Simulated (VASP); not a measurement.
# YSi2Rh2 in VASP: further runs, part 2 of 2

VASP 6.6.1. The steps go on from the part before.

## (3) Single point, PBE

Contents of INCAR:

```
SYSTEM = YSi2Rh2
ALGO = Normal ; EDIFF = 1E-6
ENCUT = 520 ; GGA = PE
ISIF = 2 ; ISMEAR = -1
LASPH = .TRUE. ; LCHARG = .TRUE.
LELF = .TRUE. ; LREAL = .FALSE.
LVHAR = .TRUE. ; LWAVE = .FALSE.
NBANDS = 32 ; NELM = 100
PREC = Accurate ; SIGMA = 0.05
```

Contents of KPOINTS:

```
k-points
0
G
  4 4 3
  0 0 0
```

Contents of POSCAR:

```
YSi2Rh2
1.0
    4.2980410000     -0.0271120000      0.2394670000
    0.6084910000      4.0650210000      0.8187260000
   -0.2591360000     -0.5325270000      4.5978530000
Y Si Rh
1 2 2
Direct
    0.3649313860      0.6239793643      0.6854735997
    0.8266154125      0.8834077775      0.4420019455
    0.9375368021      0.3595659829      0.3929298861
    0.8723914312      0.8960544034      0.9490235994
    0.4020123995      0.1879993776      0.2140756389
```

Potentials or basis: VASP PAW PBE potentials, release 64 (Y_sv, Si, Rh_pv).

Command:

```console
> cat potpaw_PBE.64/Y_sv/POTCAR potpaw_PBE.64/Si/POTCAR potpaw_PBE.64/Rh_pv/POTCAR > POTCAR
> mpirun -np 1 vasp_std > vasp.out
```

OUTCAR:

```text
SYSTEM = YSi2Rh2
   EDIFF = 1E-6
   ENCUT = 520
   GGA = PE
   ISIF = 2
   ISMEAR = -1
   LASPH = .TRUE.
   LREAL = .FALSE.
   NELM = 100
   PREC = Accurate

 ion  position               nearest neighbor table
   1  0.365  0.624  0.685-   4 2.60   2 2.62   2 2.62   3 2.70   4 2.92   3 2.92   5 2.94   5 2.94
                             5 3.12   3 3.52   5 3.55   4 3.61   2 3.68
   2  0.827  0.883  0.442-   3 2.12   3 2.20   5 2.28   4 2.29   4 2.36   1 2.62   1 2.62   5 3.10
                             1 3.68
   3  0.938  0.360  0.393-   2 2.12   2 2.20   5 2.20   5 2.67   1 2.70   4 2.91   1 2.92   4 2.97
                             4 3.15   1 3.52
   4  0.872  0.896  0.949-   2 2.29   2 2.36   5 2.57   1 2.60   3 2.91   1 2.92   3 2.97   5 3.04
                             3 3.15   1 3.61
   5  0.402  0.188  0.214-   3 2.20   2 2.28   4 2.57   3 2.67   1 2.94   1 2.94   4 3.04   2 3.10
                             1 3.12   1 3.55

  LATTYP: Found a triclinic cell.
 ALAT       =     6.4419358724
 B/A-ratio  =     0.6682451195
 C/A-ratio  =     0.7196342097
 COS(alpha) =     0.0000849247
 COS(beta)  =     0.0483415637
 COS(gamma) =     0.7656504510

  Lattice vectors:

 A1 = (  -4.9065320000,  -4.0379090000,  -1.0581930000)
 A2 = (  -4.2980410000,   0.0271120000,  -0.2394670000)
 A3 = (   0.2591360000,   0.5325270000,  -4.5978530000)

Analysis of symmetry for initial positions (statically):
=====================================================================
 Subroutine PRICEL returns:
 Original cell was already a primitive cell.

 Routine SETGRP: Setting up the symmetry group for a
 triclinic supercell.

 Subroutine GETGRP returns: Found  1 space group operations
 (whereof  1 operations were pure point group operations)
 out of a pool of  2 trial point group operations.

The static configuration has the point symmetry C_1 .

Analysis of symmetry for dynamics (positions and initial velocities):
=====================================================================
 Subroutine PRICEL returns:
 Original cell was already a primitive cell.

 Routine SETGRP: Setting up the symmetry group for a
 triclinic supercell.

 Subroutine GETGRP returns: Found  1 space group operations
 (whereof  1 operations were pure point group operations)
 out of a pool of  2 trial point group operations.

The dynamic configuration has the point symmetry C_1 .

 Subroutine INISYM returns: Found  1 space group operations
 (whereof  1 operations are pure point group operations),
 and found     1 'primitive' translations

----------------------------------------------------------------------------------------

                                     Primitive cell

  volume of cell :      82.4622

  direct lattice vectors                    reciprocal lattice vectors
     4.298041000 -0.027112000  0.239467000     0.231941104 -0.036500546  0.008844729
     0.608491000  4.065021000  0.818726000    -0.000034751  0.240398955  0.027841240
    -0.259136000 -0.532527000  4.597853000    -0.012073850 -0.040906092  0.212074556

  length of vectors
     4.304792207  4.191058254  4.635837430     0.234962114  0.242005771  0.216320834

  position of ions in fractional coordinates (direct lattice)
     0.364931386  0.623979364  0.685473600
     0.826615412  0.883407777  0.442001946
     0.937536802  0.359565983  0.392929886
[... 40 lines left out ...]
  0.250000  0.000000 -0.000000      2.000000
  0.500000  0.000000 -0.000000      1.000000
 -0.000000  0.250000  0.000000      2.000000
  0.250000  0.250000  0.000000      2.000000
  0.500000  0.250000  0.000000      2.000000
[... 16 lines left out ...]
  0.000000 -0.250000  0.333333      2.000000
  0.250000 -0.250000  0.333333      2.000000
 [... further k-points ...]
   k-points           NKPTS =     26   k-points in BZ     NKDIM =     26   number of bands    NBANDS=     32
   number of dos      NEDOS =    301   number of ions     NIONS =      5
   total plane-waves  NPLWV =  36864
   dimension x,y,z NGX =    32 NGY =   32 NGZ =   36
   dimension x,y,z NGXF=    64 NGYF=   64 NGZF=   72
   ions per type =               1   2   2
   NGX,Y,Z   is equivalent  to a cutoff of  12.36, 12.69, 12.91 a.u.
   NGXF,Y,Z  is equivalent  to a cutoff of  24.72, 25.39, 25.82 a.u.
 SYSTEM =  YSi2Rh2
   PREC   = accura    normal or accurate (medium, high low for compatibility)
   ISTART =      0    job   : 0-new  1-cont  2-samecut
   ICHARG =      2    charge: 1-file 2-atom 10-const
   ISPIN  =      1    spin polarized calculation?
   LNONCOLLINEAR =      F non collinear calculations
   LSORBIT =      F    spin-orbit coupling
   LASPH  =      T    aspherical Exc in radial PAW
   ENCUT  =  520.0 eV  38.22 Ry    6.18 a.u.   8.00  7.79  8.62*2*pi/ulx,y,z
   NELM   =    100;   NELMIN=  2; NELMDL= -5     # of ELM steps
   EDIFF  = 0.1E-05   stopping-criterion for ELM
   LREAL  =      F    real-space projection
   EDIFFG = 0.1E-04   stopping-criterion for IOM
   NSW    =      0    number of steps for IOM
   IBRION =     -1    ionic relax: 0-MD 1-quasi-New 2-CG
   NFREE  =      0    steps in history (QN), initial steepest desc. (CG)
   ISIF   =      2    stress and relaxation
   ISYM   =      2    0-nonsym 1-usesym 2-fastsym
   POTIM  = 0.5000    time-step for ionic-motion
   TEBEG  =    0.0;   TEEND  =   0.0 temperature during run
   PSTRESS=    0.0 pullay stress
   NELECT =      49.0000    total number of electrons
   NUPDOWN=      -1.0000    fix difference up-down
   EMIN   =  10.00;   EMAX   =-10.00  energy-range for DOS
   EFERMI =   0.00;   METHOD = LEGACY
   ISMEAR =    -1;   SIGMA  =   0.05  broadening in eV -4-tet -1-fermi 0-gaus
   EFERMI_NEDOS =   21; number of points for ismear=-14 and -15
   IALGO  =     38    algorithm
   IMIX   =      4    mixing-type and parameters
     AMIX     =   0.40;   BMIX     =  1.00
     AMIX_MAG =   1.60;   BMIX_MAG =  1.00
  volume/ion in A,a.u.               =      16.49       111.30
  Fermi-wavevector in a.u.,A,eV,Ry     =   1.376328  2.600883 25.773230  1.894279
  Thomas-Fermi vector in A             =   2.501583
   LORBIT       =      0    0 simple, 1 ext, 2 COOP (PROOUT), +10 PAW based schemes
   GGA     = PE    functional components
   LHFCALC =     F    Hartree Fock is set to
   AEXX    =    0.0000 exact exchange contribution
   IVDW    =     0    specifies the selected vdW correction
   LEPSILON=     F    determine dielectric tensor
   LRPA    =     F    only Hartree local field effects (RPA)
 non-spin polarized calculation
  energy-cutoff  :      520.00
  volume of cell :       82.46
 maximum number of plane-waves:      2229
   NGX = 17   NGY = 15   NGZ = 17

 number of electron      48.9999997 magnetization

 Free energy of the ion-electron system (eV)
  ---------------------------------------------------
  ext. energy  EPLUGINS =         0.00000000
  ---------------------------------------------------
  free energy    TOTEN  =       -31.42884162 eV

  energy without entropy =      -31.40399741  energy(sigma->0) =      -31.41641952

 E-fermi :   8.3643     XC(G=0): -11.6711

 val. band max:        8.3469444941   @ k =   0.5000   0.0000  -0.0000
 cond. band min:       8.3990318219   @ k =   0.5000  -0.0000   0.3333
 fundamental gap:      0.0520873278
 Fermi energy:         8.3643390598

 k-point     1 :       0.0000    0.0000    0.0000
  band No.  band energies     occupation
      1     -38.0108      2.00000
      2     -37.7735      2.00000
      3     -37.6191      2.00000
      4     -37.5521      2.00000
      5     -37.4409      2.00000
      6     -37.3692      2.00000
[... 829 lines left out ...]
     31      12.8439      0.00000
     32      13.3918      0.00000

 [... further k-points ...]

------------------------ aborting loop because EDIFF is reached ----------------------------------------

  FORCE on cell =-STRESS in cart. coord.  units (eV):
  Direction    XX          YY          ZZ          XY          YZ          ZX
  --------------------------------------------------------------------------------------
  -------------------------------------------------------------------------------------
  Total       15.3880593     12.1496463      8.4880252     -0.2228871      3.5351723     -2.8512345
  in kB      298.9783681    236.0584505    164.9159180     -4.3305277     68.6857279    -55.3973335
  external PRESSURE =     233.3175789 kB  Pullay stress =       0.0000000 kB

 VOLUME and BASIS-vectors are now :
 -----------------------------------------------------------------------------
  energy-cutoff  :      520.00
  volume of cell :       82.46
      direct lattice vectors                 reciprocal lattice vectors
     4.298041000 -0.027112000  0.239467000     0.231941104 -0.036500546  0.008844729
     0.608491000  4.065021000  0.818726000    -0.000034751  0.240398955  0.027841240
    -0.259136000 -0.532527000  4.597853000    -0.012073850 -0.040906092  0.212074556

 POSITION                                       TOTAL-FORCE (eV/Angst)
 -----------------------------------------------------------------------------------
      1.77054      2.16156      3.74996         1.386502     -1.470384      1.913840
      3.97583      3.33328      2.95348        -1.301140     -0.472991      0.422662
      4.14654      1.22698      2.32553        -0.824448      1.339612     -1.613437
      4.04889      3.11345      5.30600         1.213357      0.460368     -0.612497
      1.78679      0.63932      1.23448        -0.474270      0.143395     -0.110568
 -----------------------------------------------------------------------------------
    total drift:                               -0.000008     -0.000007     -0.000413

  FREE ENERGIE OF THE ION-ELECTRON SYSTEM (eV)
  ---------------------------------------------------
  free  energy   TOTEN  =       -31.4288416240 eV

  energy  without entropy=      -31.4039974066  energy(sigma->0) =      -31.41641952
```

OSZICAR:

```text
N       E                     dE             d eps       ncg     rms          rms(c)
DAV:   1     0.425764820431E+03    0.42576E+03   -0.26996E+04  1688   0.154E+03
DAV:   2    -0.151667973737E+02   -0.44093E+03   -0.42494E+03  1848   0.438E+02
DAV:   3    -0.323058638989E+02   -0.17139E+02   -0.16628E+02  2496   0.791E+01
DAV:   4    -0.331122973497E+02   -0.80643E+00   -0.80471E+00  2256   0.121E+01
DAV:   5    -0.331289141273E+02   -0.16617E-01   -0.16616E-01  2304   0.167E+00    0.406E+01
DAV:   6    -0.318847234166E+02    0.12442E+01   -0.72294E+00  1984   0.183E+01    0.225E+01
DAV:   7    -0.320964153439E+02   -0.21169E+00   -0.60399E+00  1960   0.184E+01    0.195E+01
DAV:   8    -0.314402881409E+02    0.65613E+00   -0.23536E+00  1928   0.124E+01    0.366E+00
DAV:   9    -0.314767456429E+02   -0.36458E-01   -0.37272E-01  1912   0.693E+00    0.184E+00
DAV:  10    -0.314295059145E+02    0.47240E-01   -0.15238E-01  1920   0.509E+00    0.646E-01
DAV:  11    -0.314289495917E+02    0.55632E-03   -0.93727E-03  2088   0.772E-01    0.311E-01
DAV:  12    -0.314288681185E+02    0.81473E-04   -0.95388E-04  2112   0.302E-01    0.842E-02
DAV:  13    -0.314288424693E+02    0.25649E-04   -0.19702E-04  2056   0.180E-01    0.311E-02
DAV:  14    -0.314288418247E+02    0.64458E-06   -0.17575E-05  1944   0.483E-02    0.860E-03
DAV:  15    -0.314288416240E+02    0.20071E-06   -0.14763E-06  1144   0.131E-02
   1 F= -.31428842E+02 E0= -.31416420E+02  d E =-.248442E-01
```

Wall time 47 s (1 thread of Intel Xeon Platinum 8488C (Sapphire Rapids), shared host); peak memory 0.23 GiB.

What came out:

* Free energy: -31.4288 eV
* Pressure: 23.3 GPa
* Largest force: 2.783 eV/Å
* Band gap on the k mesh: none (metal or under the smearing width)

Forces in eV/Å, atoms in the order of the input:
```
Y    1.387 -1.470  1.914
Si  -1.301 -0.473  0.423
Si  -0.824  1.340 -1.613
Rh   1.213  0.460 -0.612
Rh  -0.474  0.143 -0.111
```

Stress tensor (GPa, compression positive):
```
29.90 -0.43 -5.54
-0.43 23.61  6.87
-5.54  6.87 16.49
```

Caveat: the k mesh is coarse (spacing up to 0.45 Å⁻¹), so the values aren't converged; so large a pressure means that the cell lies far from this level's equilibrium, or that cutoff or potentials fall short.

## (4) Single point, PBE

Contents of INCAR:

```
PREC = Accurate ; ENCUT = 520
EDIFF = 1E-6 ; ISMEAR = -1
SIGMA = 0.05 ; LREAL = F
LASPH = T ; NELM = 80
ALGO = Normal ; ISIF = 2
LWAVE = F ; LCHARG = F
GGA = PE ; NBANDS = 32
```

Contents of KPOINTS:

```
regular mesh
0
Gamma
  4 4 3
```

Contents of POSCAR:

```
YSi2Rh2
1.0
    4.2980410000     -0.0271120000      0.2394670000
    0.6084910000      4.0650210000      0.8187260000
   -0.2591360000     -0.5325270000      4.5978530000
Y Si Rh
1 2 2
Direct
    0.3591810757      0.6313879552      0.6964870887
    0.8054917036      0.8825369739      0.4388281556
    0.9419545632      0.3406753591      0.3705205870
    0.8831614395      0.9017953893      0.9415652583
    0.4007696320      0.1812510786      0.2190006788
```

Command:

```console
> cat potpaw_PBE.64/Y_sv/POTCAR potpaw_PBE.64/Si/POTCAR potpaw_PBE.64/Rh_pv/POTCAR > POTCAR
> mpirun -np 1 vasp_std > vasp.out
```

Run time: 42 s. Hardware: 1 thread of Intel Xeon Platinum 8488C (Sapphire Rapids), shared host; peak memory 0.22 GiB.

The run converged. Its results:

```
Free energy            : -31.5302 eV
Pressure               : 24.8 GPa
Largest force          : 3.502 eV/Å
Band gap on the k mesh : none (metal or under the smearing width)
```

Forces on the atoms (eV/Å):
```
Y    0.989 -1.969  1.110
Si  -0.367 -2.448  0.479
Si  -1.492  3.134 -0.467
Rh   0.567  0.897 -0.051
Rh   0.302  0.386 -1.071
```

Stress tensor (GPa, compression positive):
```
37.11 -0.71 -8.11
-0.71 22.56  3.30
-8.11  3.30 14.66
```

Levels at points of the mesh, in eV from the Fermi level:
```
           k point  band 22  band 23  band 24  band 25  band 26  band 27
(0.00, 0.00, 0.00)    -0.98    -0.89    -0.46    -0.32     1.00     1.69
(0.50, 0.00, 0.00)    -1.87    -1.47    -1.05    -0.03     1.41     1.90
(0.00, 0.50, 0.00)    -1.36    -0.41    -0.19     0.21     0.35     1.03
(0.50, 0.50, 0.00)    -1.62    -1.33    -0.81    -0.65     0.40     1.34
```

Caveat: the k mesh is coarse (spacing up to 0.45 Å⁻¹), so the values aren't converged; so large a pressure means that the cell lies far from this level's equilibrium, or that cutoff or potentials fall short.

## (5) Molecular dynamics, PBE

Contents of INCAR:

```
SYSTEM = YSi2Rh2
PREC = Accurate
ENCUT = 520
EDIFF = 1E-5
ISMEAR = -1
SIGMA = 0.05
LREAL = .False.
LASPH = .True.
NELM = 80
ALGO = Fast
ISIF = 2
LWAVE = .False.
LCHARG = .True.
GGA = PE
IBRION = 0
NSW = 20
POTIM = 1.5
TEBEG = 2000.0
TEEND = 2000.0
ISYM = 0
NELMIN = 4
RANDOM_SEED = 524349 0 0
MDALGO = 2
SMASS = 0
```

Contents of KPOINTS:

```
regular mesh
0
Gamma
  4 4 3
  0 0 0
```

Contents of POSCAR:

```
YSi2Rh2
1.0
    4.2980410000     -0.0271120000      0.2394670000
    0.6084910000      4.0650210000      0.8187260000
   -0.2591360000     -0.5325270000      4.5978530000
Y Si Rh
1 2 2
Direct
    0.3903740000      0.5977650000      0.6768930000
    0.8421000000      0.9071520000      0.4608440000
    0.9096110000      0.4017710000      0.3928200000
    0.8561870000      0.8839670000      0.9616520000
    0.3996310000      0.2047360000      0.2037480000
```

Command:

```console
> cat potpaw_PBE.64/Y_sv/POTCAR potpaw_PBE.64/Si/POTCAR potpaw_PBE.64/Rh_pv/POTCAR > POTCAR
> mpirun -np 1 vasp_std > vasp.out
```

Wall time 5.2 min (1 thread of Intel Xeon Platinum 8488C (Sapphire Rapids), shared host); peak memory 0.31 GiB.

Step by step:
| step | potential energy change (eV) | largest force (eV/Å) | pressure (GPa) | volume (Å³) | temperature (K) |
| --- | --- | --- | --- | --- | --- |
| 1 | 0.0000 | 3.7473 | 22.04 | 82.46 | 2020 |
| 2 | -0.0447 | 3.7268 | 22.02 | 82.46 | 2086 |
| 3 | -0.0984 | 3.6975 | 22.01 | 82.46 | 2187 |
| 4 | -0.1615 | 3.6650 | 22.18 | 82.46 | 2301 |
| 5 | -0.2347 | 3.6317 | 22.23 | 82.46 | 2424 |
| 6 | -0.3184 | 3.6013 | 22.33 | 82.46 | 2554 |
| 7 | -0.4133 | 3.5711 | 22.30 | 82.46 | 2686 |
| 8 | -0.5196 | 3.5374 | 22.38 | 82.46 | 2814 |
| 9 | -0.6374 | 3.4918 | 22.28 | 82.46 | 2931 |
| 10 | -0.7655 | 3.5170 | 22.24 | 82.46 | 3030 |
| 11 | -0.9018 | 3.5894 | 22.05 | 82.46 | 3100 |
| 12 | -1.0426 | 3.6301 | 21.96 | 82.46 | 3134 |
| 13 | -1.1835 | 3.6461 | 21.70 | 82.46 | 3123 |
| 14 | -1.3189 | 3.6483 | 21.58 | 82.46 | 3062 |
| 15 | -1.4438 | 3.6530 | 21.32 | 82.46 | 2950 |
| 16 | -1.5536 | 3.6776 | 21.25 | 82.46 | 2791 |
| 17 | -1.6449 | 3.7416 | 21.04 | 82.46 | 2594 |
| 18 | -1.7163 | 3.8537 | 21.06 | 82.46 | 2369 |
| 19 | -1.7683 | 4.0158 | 20.92 | 82.46 | 2130 |
| 20 | -1.8033 | 4.2153 | 21.02 | 82.46 | 1892 |

Caveat: the k mesh is coarse (spacing up to 0.45 Å⁻¹), so the values aren't converged.
